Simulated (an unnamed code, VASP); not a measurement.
# MoSeS in two plane-wave programs, part 3 of 3

Aim: how closely do two programs agree when they are given the same cell, functional and k mesh? The cell is taken from a series of runs on this material, whose earlier steps may have relaxed, scaled, displaced or heated it; both programs get it as it stands.

VASP 6.6.1 and the unnamed code.

So far: The structure; the unnamed code: zone-centre phonons, PBEsol, pair 1; VASP: zone-centre phonons, PBEsol, pair 1; Comparison.

### Step 5. The unnamed code: zone-centre phonons, PBEsol, pair 2

Level of this step: the unnamed code beside VASP: Kohn-Sham DFT, plane waves, PBEsol (unnamed code).

Second derivatives magnify differences that forces hide, and they need a tight electronic threshold.

The cell is taken from a series of runs on this material, whose earlier steps may have relaxed, scaled, displaced or heated it; both programs get it as it stands.

The input, input.yaml:

```yaml
crystal:
  lattice:
    - [3.2031081881, 0.0, 0.0]
    - [-1.601554094, 2.773973062, 0.0]
    - [0.0, 0.0, 30.4]
  atoms:
    - { symbol: Mo, position: [0.3333333333, 0.6666666667, 0.3297455859] }
    - { symbol: S, position: [0.6666666667, 0.3333333333, 0.379893902] }
    - { symbol: Se, position: [0.6666666667, 0.3333333333, 0.2739131437] }
  periodic: [true, true, false]
kpoints:
  mp_grid: { grid: [12, 12, 1] }
hamiltonian:
  xc: pbesol
  pseudopotentials: { kind: paw, paw: { folder: soft_1 }, xc_functional: pbe }
scf:
  occupations: { method: fixed }
output:
  eigenvalues: true
phonons:
  method: dfpt
```

Run with:

```
dft run input.yaml --threads 4 --pin off --max-ram 16384MiB --backend cpu --events-out ev --progress --plain --runs-dir out
```

Numbers of over 12 decimals in the logs are rounded to 6 here.

The program printed:

```text
[...]
Crystal: 3 atoms, lattice volume = 270.114 Å³
Basis set: ecut = 420 eV, 5333 PW (Γ), exchange–correlation on 48×48×432 points (8 copies of the dense FFT grid, shifted against one another)
Bands: 22, of which v1, the nominal top of the filled ones, is band 18 counted from 1 (17 counted from 0)
Symmetry: 6 space group operations
k-points: 43 of 144 (irreducible under 2 space group operations, time reversal used)
[...]
k-point 2: bands = [... 14 lower, -7.9093, -7.2193, -6.8087, -5.9646, -3.4825, -3.0086, -2.8858, -2.1378]
  k-point 42: bands = [... 14 lower, -8.9255, -8.5902, -7.3184, -6.1172, -3.6222, -2.9376, -2.6459, -1.1525]
[...]
ASR residual: 9.312e-5 → 0.000e0 eV/Å²; symmetrization residual: 9.169e-6 eV/Å²
  ASR residual per site (eV/Å²): 9.31e-5 8.28e-5 7.50e-5
  Γ frequencies (cm⁻¹): 0.00 0.00 0.00 207.01 207.01 291.04 354.79 354.79 442.09
[...]
[key lines of the parts left out:]
SCF converged after 13 iterations
Free energy (F): -11209.085000 eV
Fermi energy:    -5.682107 eV
```

Wall time 63 s (4 threads of Arm Neoverse V1, shared host); peak memory 1.3 GiB.

### Step 6. VASP: zone-centre phonons, PBEsol, pair 2

The same cell, functional and mesh now go to VASP, with its own data sets.

The input, INCAR:

```
SYSTEM = MoSeS
PREC = Accurate
ENCUT = 500
EDIFF = 1E-08
NELM = 120
ISMEAR = 0
SIGMA = 0.01
LREAL = .FALSE.
ALGO = Normal
GGA = PS
NBANDS = 19
LASPH = .TRUE.
LORBIT = 11
LWAVE = .FALSE.
LCHARG = .FALSE.
ISIF = 2
IBRION = 8
GGA_COMPAT = .FALSE.
EFERMI = MIDGAP
NELMDL = -8
KPAR = 2
```

The input, POSCAR:

```
MoSeS
1.0
    3.2031081881      0.0000000000      0.0000000000
   -1.6015540940      2.7739730620      0.0000000000
    0.0000000000      0.0000000000     30.4000000000
Mo S Se
1 1 1
Direct
    0.3333333333      0.6666666667      0.3297455859
    0.6666666666      0.3333333334      0.3798939020
    0.6666666666      0.3333333334      0.2739131437
```

The input, KPOINTS:

```
Automatic mesh
0
Gamma
12 12 1
0 0 0
```

Potentials, in the order of the species: Mo_sv, S and Se (PBE family, release 64).

Run with:

```
mpirun -np 2 vasp_std
```

The program printed:

```text
[banner, memory and clock lines left out]
running    2 mpi-ranks, on    1 nodes
[...]
[... a notice as in an earlier step ...]

 LDA part: xc-table for (Slater+PW92), standard interpolation
 POSCAR, INCAR and KPOINTS ok, starting setup
[...]
entering main loop
       N       E                     dE             d eps       ncg     rms          rms(c)
DAV:   1     0.147663617357E+03    0.14766E+03   -0.12590E+04  1026   0.992E+02
DAV:   2    -0.105028440202E+02   -0.15817E+03   -0.15447E+03  1002   0.212E+02
DAV:   3    -0.236144896405E+02   -0.13112E+02   -0.13061E+02  1016   0.564E+01
DAV:   4    -0.237669019039E+02   -0.15241E+00   -0.15201E+00   945   0.677E+00
[...]
DAV:  29    -0.224827619711E+02   -0.56991E-07    0.52953E-10   605   0.740E-05    0.240E-05
DAV:  30    -0.224827620008E+02   -0.29628E-07    0.63985E-10   535   0.422E-05    0.131E-05
DAV:  31    -0.224827620046E+02   -0.37812E-08    0.80780E-10   496   0.151E-05
   1 F= -.22482762E+02 E0= -.22482762E+02  d E =0.000000E+00
[...]
RMM:   9    -0.681116032486E-01   -0.59096E-07    0.41427E-09  5138   0.782E-05    0.294E-05
RMM:  10    -0.681116500912E-01   -0.46843E-07   -0.20792E-08  5270   0.401E-05    0.509E-06
RMM:  11    -0.681116567183E-01   -0.66271E-08   -0.48861E-09  5503   0.973E-06    0.224E-06
 first order change of Fermi-energy   0.10656E-03
 force on displaced ion       3 direction 1 :  -8.746  -0.000  -0.000
 Linear response progress:
  Degree of freedom:   6/  6
       N       E                     dE             d eps       ncg     rms          rms(c)
RMM:   1    -0.141575183511E+00   -0.14158E+00   -0.81678E-03  1810   0.138E+00
RMM:   2    -0.132324303080E+00    0.92509E-02   -0.75998E-03  1211   0.392E-01    0.259E-01
RMM:   3    -0.132259125024E+00    0.65178E-04   -0.90517E-04  1155   0.134E-01    0.213E-01
RMM:   4    -0.132356336650E+00   -0.97212E-04   -0.35053E-04  1130   0.108E-01    0.530E-02
[...]
RMM:  16    -0.132336376169E+00   -0.12151E-07   -0.18321E-08  1325   0.567E-05    0.746E-06
RMM:  17    -0.132336410546E+00   -0.34377E-07   -0.32314E-09  1291   0.245E-05    0.705E-06
RMM:  18    -0.132336419357E+00   -0.88114E-08   -0.65658E-09  1293   0.201E-05    0.234E-06
 first order change of Fermi-energy  -0.10154E+01
 force on displaced ion       3 direction 3 :   0.000  -0.000 -15.860
 Linear response finished
```

Parts of OUTCAR (step 6):

```text
  Total        0.0568529      0.0568529      0.0725675      0.0000000      0.0000000      0.0000000
  in kB        0.3372217      0.3372217      0.4304330      0.0000000      0.0000000      0.0000000
  external PRESSURE =       0.3682921 kB  Pullay stress =       0.0000000 kB

 POSITION                                       TOTAL-FORCE (eV/Angst)
 -----------------------------------------------------------------------------------
     -0.00000      1.84932     10.02427         0.000000     -0.000000      0.045682
      1.60155      0.92466     11.54877         0.000000      0.000000      0.003595
      1.60155      0.92466      8.32696        -0.000000      0.000000     -0.049276
 -----------------------------------------------------------------------------------
    total drift:                                0.000000     -0.000000      0.000049

[... 2 further parts left out ...]
```

### Step 7. Side by side

What differs besides the data sets and the points named for the pairs above, as far as they apply: the data sets hold 36 valence electrons in the unnamed code (on its PAW soft_1 files) and 26 in VASP. Total energies have different zeros and are not compared.

The two programs side by side:

```tsv
quantity	unnamed code	VASP	difference
optical mode 1 to 2 (cm⁻¹)	207.0	207.4	-0.21 %
optical mode 3 (cm⁻¹)	291.0	292.2	-0.39 %
optical mode 4 to 5 (cm⁻¹)	354.8	354.5	+0.08 %
optical mode 6 (cm⁻¹)	442.1	442.0	+0.02 %
```

Modes are paired by rising frequency, not by their patterns, so a pair may set unlike modes beside each other; they are those without the splitting of longitudinal modes. Where the cell holds vacuum, a pressure given here is an average over it and none of the material.

### Step 8. Results

```
r.m.s. difference of the optical zone-centre modes, each program's sorted by frequency (zone-centre phonons, PBEsol, pair 1) : 0.57 cm⁻¹
r.m.s. difference of the optical zone-centre modes, each program's sorted by frequency (zone-centre phonons, PBEsol, pair 2) : 0.55 cm⁻¹
```

What this shows: The r.m.s. difference of the optical zone-centre modes, each program's sorted by frequency is 0.57 cm⁻¹ (zone-centre phonons, PBEsol, pair 1). The data sets hold unlike numbers of valence electrons (36 in the unnamed code and 26 in VASP), so part of the differences may come from the potentials. How closely two codes agree says nothing of how well the functional describes the real material.

[Lines on the potential files, build, host, timing and source positions are cut from VASP's logs without a mark.]

[Logs are printed without paths, hosts, clocks, repeated set-up lines and the standing remarks that a program may print on its own settings, such as how far it seeks lower states.]

[Hosts, paths, dates, database ids (printed as entryN), source tags and the programs' standing remarks are cut or masked in the printed files.]

[VASP runs that did not converge can be left out without a line of their own.]
